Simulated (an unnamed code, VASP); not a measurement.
**Zn (Zn(0001), 6 layers) in two plane-wave programs**

Aim: how closely do two programs agree when they are given the same cell, functional and k mesh? Of the first pair: The structure shown is the start of the unnamed-code relaxation below; VASP solves that cell, so the two are compared at the walk's first step.

Method: plane waves, with VASP 6.6.1 beside it; PBE, in the unnamed code.

## 1. The starting structure

The cell holds 6 atoms: 6 Zn. Cell: a = 2.660 Å, b = 2.660 Å, c = 28.342 Å, α = 90.0°, β = 90.0°, γ = 60.0°. Vacuum lies along c.

## 2. The unnamed code: relaxation, PBE

The unnamed code runs on its default PAW (the set named soft_2) files.

The two programs are compared at the cell with which this relaxation starts, whose forces are those of its first step.

input.yaml

```yaml
crystal:
  lattice:
    - [2.66, 0.0, 0.0]
    - [1.33, 2.3036275741, 0.0]
    - [0.0, 0.0, 28.3424]
  atoms:
    - { symbol: Zn, position: [0.6666666667, 0.6666666667, 0.2822626171] }
    - { symbol: Zn, position: [0.0, 0.0, 0.3693575703] }
    - { symbol: Zn, position: [0.6666666667, 0.6666666667, 0.4564525234] }
    - { symbol: Zn, position: [0.0, 0.0, 0.5435474766] }
    - { symbol: Zn, position: [0.6666666667, 0.6666666667, 0.6306424297] }
    - { symbol: Zn, position: [0.0, 0.0, 0.7177373829] }
kpoints:
  mp_grid: { grid: [12, 12, 1] }
hamiltonian:
  xc: pbe
scf:
  occupations: { method: fermi_dirac, width: 0.1 }
  convergence: { dr2_threshold: 1.0e-08 }
efield:
  axis: 3
  dipole_correction: true
  ramp_position: 0.97
  ramp_width: 0.04
relax:
  f_tol: 0.01
  constraints: [{ sites: [2, 3] }]
output:
  write_potential: true
  write_density: true
  volumetric_format: npy
```

On the command line:

```
$ dft run input.yaml --threads 4 --pin off --max-ram 8192MiB --backend cpu --events-out ev --progress --plain --runs-dir out
```

Numbers of over 12 decimals in the logs are rounded to 6 here.

What it wrote:

```text
Engine: dft, aarch64-unknown-linux-gnu
Pseudopotentials: kind: paw
Pseudopotential: Zn, paw, valence charge 12, recommended cutoff 420 eV (normal), Zn.paw
Functional definition: PBE
  parameter kappa = 0.804
  parameter beta = 0.066725
  exchange = pbe_x(kappa = kappa, mu = beta*pi^2/3)
  correlation = pbe_c(beta = beta)
Crystal: 6 atoms, lattice volume = 173.672 Å³
Basis set: ecut = 420 eV, 3461 PW (Γ), exchange–correlation on 36×36×384 points (8 copies of the dense FFT grid, shifted against one another)
Bands: 44, of which v1, the nominal top of the filled ones, is band 36 counted from 1 (35 counted from 0)
Symmetry: 6 space group operations
k-points: 19 of 144 (time reversal used)
Non-local potential: Zn, projectors of the file, l = 0: 2, l = 1: 2, l = 2: 3, l = 3: 1
PAW form: soft (Blöchl's): semilocal exchange-correlation on the pseudo side does not see the compensation charge
PAW one-centre angular grid: Zn, 590 points (default); XC on 64 Gauss nodes
Initial density: superposition of atomic densities (neutral atoms: chi_scale 0, normalization atom), corrected by the library's trained network
Initial wavefunctions: pseudopotential atomic-orbital guess
Functional: x = pbe(κ = 0.804, μ = 0.219515), c = pbe(β = 0.066725)
SCF iter   1: F=—  HF=-19913.966659 eV  |F-HF|=—  |Δ(HF+E_count)|=         —  Δρ=2.17e-3  dr2=2.21e-1  ethr=1.77e-3  p=0.001 e·Å  D=6.13e-4 V/Å  ΔV_dip=-0.02 eV  dr2_dipole=1.38e-4  V_vac-E_F(+/−)=3.95/3.96 eV  ⟨swp⟩=13.7  Hψ=5251  notcnv=0  defer=9
efield: sawtooth ramp at fractional position 0.9700 (set: `efield.ramp_position`, or a place that a band, a saddle search or an elastic batch's reference lends), width 0.0400; the density the first Hamiltonian is built on has a dipole p = 0.001 e·Å; the dipole correction subtracts the counter field D = 6.13e-4 V/Å, which shifts the + side's vacuum level by -0.02 eV against the − side's; the planar-averaged density in the ramp window peaks in size at 3.4e-5 e/Å³
preconditioner: auto → LDOS  [metal: Δε(μ)=0.066 eV  Ē_g=10.595 eV  σ=0.100 eV  W_gap=0.16  n_scr=20 (ndim 8)  ℏωp=23.9 eV  f_vac=0.444  D(μ)=1.38/eV (n_scr^D=10)  β→1.0]
SCF iter   2: F=—  HF=-19913.962758 eV  |F-HF|=—  |Δ(HF+E_count)|=   3.90e-3  Δρ=1.95e-3  dr2=1.95e-2  ethr=3.08e-4  p=0.000 e·Å  D=4.68e-5 V/Å  ΔV_dip=-0.00 eV  dr2_dipole=7.19e-7  V_vac-E_F(+/−)=4.03/4.03 eV  ⟨swp⟩=2.3  Hψ=1166  notcnv=0  defer=17
SCF iter   3: F=—  HF=-19913.960701 eV  |F-HF|=—  |Δ(HF+E_count)|=   2.06e-3  Δρ=1.07e-3  dr2=1.33e-3  ethr=2.71e-5  p=0.000 e·Å  D=5.84e-5 V/Å  ΔV_dip=-0.00 eV  dr2_dipole=4.65e-7  V_vac-E_F(+/−)=4.02/4.02 eV  ⟨swp⟩=2.0  Hψ=1541  notcnv=0  defer=17
SCF iter   4: F=—  HF=-19913.960245 eV  |F-HF|=—  |Δ(HF+E_count)|=   4.56e-4  Δρ=4.42e-4  dr2=2.27e-4  ethr=1.85e-6  p=0.000 e·Å  D=4.49e-5 V/Å  ΔV_dip=-0.00 eV  dr2_dipole=2.31e-7  V_vac-E_F(+/−)=4.02/4.02 eV  ⟨swp⟩=2.3  Hψ=1601  notcnv=0  defer=17
SCF iter   5: F=—  HF=-19913.960163 eV  |F-HF|=—  |Δ(HF+E_count)|=   8.19e-5  Δρ=6.55e-5  dr2=1.31e-5  ethr=3.15e-7  p=0.000 e·Å  D=2.39e-5 V/Å  ΔV_dip=-0.00 eV  dr2_dipole=6.39e-8  V_vac-E_F(+/−)=4.03/4.03 eV  ⟨swp⟩=2.5  Hψ=1720  notcnv=0  defer=17
SCF iter   6: F=—  HF=-19913.960148 eV  |F-HF|=—  |Δ(HF+E_count)|=   1.43e-5  Δρ=1.57e-5  dr2=1.01e-6  ethr=1.82e-8  p=0.000 e·Å  D=7.24e-6 V/Å  ΔV_dip=-0.00 eV  dr2_dipole=4.92e-9  V_vac-E_F(+/−)=4.03/4.04 eV  ⟨swp⟩=2.0  Hψ=1474  notcnv=0  defer=17
SCF iter   7: F=—  HF=-19913.960151 eV  |F-HF|=—  |Δ(HF+E_count)|=   2.67e-6  Δρ=8.49e-6  dr2=1.34e-7  ethr=1.40e-9  p=0.000 e·Å  D=1.63e-6 V/Å  ΔV_dip=-0.00 eV  dr2_dipole=1.73e-10  V_vac-E_F(+/−)=4.04/4.04 eV  ⟨swp⟩=2.0  Hψ=1489  notcnv=0  defer=15
SCF iter   8: F=—  HF=-19913.960151 eV  |F-HF|=—  |Δ(HF+E_count)|=   1.00e-8  Δρ=5.03e-6  dr2=3.93e-8  ethr=1.86e-10  p=0.000 e·Å  D=1.23e-7 V/Å  ΔV_dip=-0.00 eV  dr2_dipole=1.29e-11  V_vac-E_F(+/−)=4.04/4.04 eV  ⟨swp⟩=2.0  Hψ=1500  notcnv=0  defer=15
SCF iter   9: F=-19913.960151 eV  HF=-19913.960151 eV  |F-HF|=7.07e-9  |Δ(HF+E_count)|=   9.74e-9  Δρ=7.18e-7  dr2=2.19e-9  ethr=1.39e-11  p=-0.000 e·Å  D=-5.68e-7 V/Å  ΔV_dip=0.00 eV  dr2_dipole=4.82e-14  V_vac-E_F(+/−)=4.04/4.04 eV  ⟨swp⟩=8.5  Hψ=7342  notcnv=0
SCF 1 converged in 9 iterations: F = -19913.960151 eV  dr2 = 2.19e-9
  greatest PAW one-centre occupation: 0.982 electrons in one spin orbital (limit 2), on the Zn atom at site 0 (counted from 0), in its partial waves of l = 2
relax step   1: F+E_penalty+E_count = -19913.96015097 eV  Δ(F+E_penalty+E_count) = +0.000e0 eV  max|allowed force component| = 6.871e-2 eV/Å  Δτ_max = 0.0000 Å  (9 SCF iters, accepted)
Initial density: handed on by an earlier stage of this run
Initial wavefunctions: those handed on with the density
iter 1 solved again at ethr=3.16e-6 eV; its pass at ethr=3.10e-3 eV (dr2=2.28e-3 eV) is discarded
[...]
efield: sawtooth ramp at fractional position 0.9700 (set: `efield.ramp_position`, or a place that a band, a saddle search or an elastic batch's reference lends), width 0.0400; the density the first Hamiltonian is built on has a dipole p = 0.000 e·Å; the dipole correction subtracts the counter field D = 3.22e-6 V/Å, which shifts the + side's vacuum level by -0.00 eV against the − side's; the planar-averaged density in the ramp window peaks in size at 1.1e-5 e/Å³
preconditioner: auto → LDOS  [metal: Δε(μ)=0.062 eV  Ē_g=10.539 eV  σ=0.100 eV  W_gap=0.15  n_scr=20 (ndim 8)  ℏωp=23.9 eV  f_vac=0.437  D(μ)=1.40/eV (n_scr^D=10)  β→1.0]
SCF iter   2: F=—  HF=-19913.967317 eV  |F-HF|=—  |Δ(HF+E_count)|=   1.36e-4  Δρ=5.64e-4  dr2=1.39e-3  ethr=2.55e-6  p=-0.000 e·Å  D=-5.42e-7 V/Å  ΔV_dip=0.00 eV  dr2_dipole=7.06e-9  V_vac-E_F(+/−)=4.04/4.04 eV  ⟨swp⟩=2.0  Hψ=1697  notcnv=0  defer=14
SCF iter   3: F=—  HF=-19913.967170 eV  |F-HF|=—  |Δ(HF+E_count)|=   1.48e-4  Δρ=3.30e-4  dr2=1.10e-4  ethr=1.94e-6  p=0.000 e·Å  D=1.07e-6 V/Å  ΔV_dip=-0.00 eV  dr2_dipole=5.60e-10  V_vac-E_F(+/−)=4.05/4.05 eV  ⟨swp⟩=2.0  Hψ=1409  notcnv=0  defer=14
SCF iter   4: F=—  HF=-19913.967160 eV  |F-HF|=—  |Δ(HF+E_count)|=   9.73e-6  Δρ=2.65e-4  dr2=6.97e-5  ethr=1.52e-7  p=0.000 e·Å  D=1.55e-6 V/Å  ΔV_dip=-0.00 eV  dr2_dipole=6.60e-11  V_vac-E_F(+/−)=4.04/4.04 eV  ⟨swp⟩=2.5  Hψ=1662  notcnv=0  defer=14
SCF iter   5: F=—  HF=-19913.967108 eV  |F-HF|=—  |Δ(HF+E_count)|=   5.19e-5  Δρ=1.28e-4  dr2=1.62e-5  ethr=9.68e-8  p=0.000 e·Å  D=1.71e-6 V/Å  ΔV_dip=-0.00 eV  dr2_dipole=1.15e-11  V_vac-E_F(+/−)=4.04/4.04 eV  ⟨swp⟩=2.3  Hψ=1387  notcnv=0  defer=14
SCF iter   6: F=—  HF=-19913.967100 eV  |F-HF|=—  |Δ(HF+E_count)|=   7.59e-6  Δρ=3.42e-5  dr2=1.16e-6  ethr=2.25e-8  p=0.000 e·Å  D=1.81e-6 V/Å  ΔV_dip=-0.00 eV  dr2_dipole=8.41e-12  V_vac-E_F(+/−)=4.04/4.04 eV  ⟨swp⟩=2.0  Hψ=1416  notcnv=0  defer=14
SCF iter   7: F=—  HF=-19913.967101 eV  |F-HF|=—  |Δ(HF+E_count)|=   5.14e-7  Δρ=6.57e-6  dr2=4.11e-8  ethr=1.61e-9  p=0.000 e·Å  D=1.83e-6 V/Å  ΔV_dip=-0.00 eV  dr2_dipole=1.01e-12  V_vac-E_F(+/−)=4.04/4.04 eV  ⟨swp⟩=2.5  Hψ=1657  notcnv=0  defer=14
SCF iter   8: F=-19913.967101 eV  HF=-19913.967101 eV  |F-HF|=1.21e-9  |Δ(HF+E_count)|=   2.22e-9  Δρ=1.21e-6  dr2=1.33e-9  ethr=1.39e-11  p=0.000 e·Å  D=1.84e-6 V/Å  ΔV_dip=-0.00 eV  dr2_dipole=2.15e-13  V_vac-E_F(+/−)=4.04/4.04 eV  ⟨swp⟩=10.7  Hψ=7380  notcnv=0
SCF 3 converged in 8 iterations: F = -19913.967101 eV  dr2 = 1.33e-9
relax step   3: F+E_penalty+E_count = -19913.96710098 eV  Δ(F+E_penalty+E_count) = -1.325e-3 eV  max|allowed force component| = 2.442e-3 eV/Å  Δτ_max = 0.0529 Å  (8 SCF iters, accepted)
NSCF: frozen V_eff on 19 k-points
the band table was solved once a step of the walk had ended and its energy, with any forces and stress, was formed, with the checks that follow a solve (4039 applications of the Hamiltonian). They found nothing against the state; the energy, forces and stress were not computed again (output.eigenvalues in the input reference)
WARN: The output density's exchange-correlation potential varies sharply where the density is thin. Do not read a vacuum level from v_tot or v_xc, or from such a field of the output density. On a cell that repeats whose density bears no net charge and no dipole along the vacuum's axis use v_es (v_loc + v_h of the components); under efield.dipole_correction with no amplitude use v_es + v_field, which holds any externa [...]
SCF converged after 8 iterations
Free energy (F): -19913.967101 eV
Harris-Foulkes:  -19913.967101 eV  (|F-HF|=1.21e-9)
Internal energy: -19913.921581 eV  (E = F + TS)
E sigma→0 (E₀):  -19913.944341 eV
Entropy (-TS):   -0.045520 eV (-7.587 meV/atom)
Fermi energy:    3.939230 eV
Dipole field:    D = 0.000003 V/Å  (p = 0.000002 e·Å, saw-weighted, corrected)
Work function:   Φ+ = 4.0439 eV   Φ− = 4.0440 eV
Levels:          The Fermi level and band energies are counted from a zero that moves with the ramp; work functions are not
--- Per-component energies (eV) ---
  E_band       = -218.991753
  E_kinetic    = 783.855597
  E_local      = -90408.482528  (includes V_loc(G=0)·N_el)
  E_nonlocal   = 3663.219086
  E_hartree    = 44203.402492
  E_xc         = -824.695254
  E_vxc        = -313.462080  (∫ρ·V_xc dr)
  E_paw        = -10949.007511  (= ΣΔE_a)
  E_vpaw       = -2350.929033  (= ΣTr[D̂ρ^β])
  E_aug_tail   = -0.002172  (compensation charges beyond the density's cutoff)
  E_efield     = 0.000000  (sawtooth field / dipole correction)
  E_vefield    = -0.000051  (∫n·V_field dr)
  E_ewald      = 33617.788710
  E_smearing   = -0.045520  (= −TS)
  E_closure    = -0.000000  (closes the sum)
  Σ components = -19913.967101   (vs F -19913.967101, Δ=0.00e0)
--- Forces (eV/Å), atoms counted from 1 ---
  atom   1  Zn    -0.00000000     0.00000000     0.00244163
  atom   2  Zn     0.00000000    -0.00000000    -0.00216318
  atom   3  Zn     0.00000000     0.00000000    -0.06721779
  atom   4  Zn    -0.00000000    -0.00000000     0.06721778
  atom   5  Zn    -0.00000000     0.00000000     0.00216334
  atom   6  Zn    -0.00000000    -0.00000000    -0.00244180
  max |Σ_I F_I| component: 1.57e-8 eV/Å
--- Band table (eV; the first three rows and the last of 19) ---
  k-point 0: bands = [... 32 lower, -3.0668, -3.0668, -2.0742, -0.4882, 1.0406, 3.1401, 5.1726, 6.9855, ... 4 higher]
  k-point 1: bands = [... 32 lower, -3.0729, -2.8862, -1.8726, -0.3359, 1.3148, 3.3516, 5.3713, 7.1763, ... 4 higher]
  k-point 2: bands = [... 32 lower, -3.0849, -2.4468, -1.3478, 0.1212, 2.0873, 3.9815, 5.9631, 7.7463, ... 4 higher]
  k-point 18: bands = [... 32 lower, 4.2233, 4.4903, 4.4903, 4.7626, 5.1452, 5.1452, 5.4447, 6.3939, ... 4 higher]
--- Relaxed structure (3 steps of the walk, 3 accepted, 0 SCFs on fresh bases) ---
  F+E_penalty+E_count = -19913.96710098 eV   max|allowed force component| = 2.442e-3 eV/Å
  atoms:
    - { symbol: Zn, position: [0.666667, 0.666667, 0.278005] }
    - { symbol: Zn, position: [-3.594651935604119e-18, 0, 0.367079] }
    - { symbol: Zn, position: [0.666667, 0.666667, 0.4564525234] }
    - { symbol: Zn, position: [0.0, 0.0, 0.5435474766] }
    - { symbol: Zn, position: [0.666667, 0.666667, 0.632921] }
    - { symbol: Zn, position: [6.714810989958416e-18, 0, 0.721995] }
```

Elapsed: 12 s, on 4 threads of Arm Neoverse V2, shared host; peak memory 0.49 GiB.

(Continued in part 2 of 2.)

[Lines on the potential files, build, host, timing and source positions are cut from VASP's logs without a mark.]

[Logs are printed without paths, hosts, clocks, repeated set-up lines and the standing remarks that a program may print on its own settings, such as how far it seeks lower states.]

[Hosts, paths, dates, database ids (printed as entryN), source tags and the programs' standing remarks are cut or masked in the printed files.]

[VASP runs that did not converge can be left out without a line of their own.]
